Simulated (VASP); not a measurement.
RuF2:

```
Ru F
1.0
     0.00000    2.40874    2.40874
     2.40874    0.00000    2.40874
     2.40874    2.40874    0.00000
Ru F
1 2
Direct
  0.00000 0.00000 0.00000
  0.25000 0.25000 0.25000
  0.75000 0.75000 0.75000
```

The cell comes from a database or a generator and needn't be the stable form of this composition.

Base run:

| Property | Result |
| --- | --- |
| Program | VASP 6.6.1 |
| Functional | LDA |
| Potentials or basis | VASP PAW LDA potentials, release 64 (Ru_pv, F) |
| Cutoff | 520 eV |
| k mesh | 7 × 7 × 7 |
| Occupations | gaussian, width 0.05 eV |
| Spin | collinear spin, ferromagnetic start |
| Starting moments | [1.0, 0.0, 0.0] μB |
| Hubbard terms | Ru d U = 3 eV |

Its results: band gap on the k mesh none (metal or under the smearing width); pressure 50.3 GPa; net moment 2.00 μB per cell; site moments Ru +1.80; F +0.06 μB.

Problem. The run is repeated on the same cell with these changes: hubbard terms from Ru d U = 3 eV to Ru d U = 6 eV; further incar settings from ALGO = Normal; EDIFF = 1e-07 to ALGO = Fast; EDIFF = 1e-06; NBANDS = 25. What comes out?

Solution. Band gap on the k mesh none (metal or under the smearing width); pressure 52.8 GPa; net moment 2.00 μB per cell; site moments Ru +1.91; F +0.01 μB.

Caveats: the pressure on the cell as given is tens of GPa.

Not every run made on this cell is shown here.

Cost: of two timed runs behind this (LDA+U single point; inputs of 3 atoms), the shorter took 31 s of wall time and the longer 53 s, on one MPI rank of Intel Xeon Platinum 8259CL (Skylake/Cascade Lake). Launch command: `mpirun -np 1 vasp_std > vasp.out`. The hosts were shared with other jobs, which can slow a run.
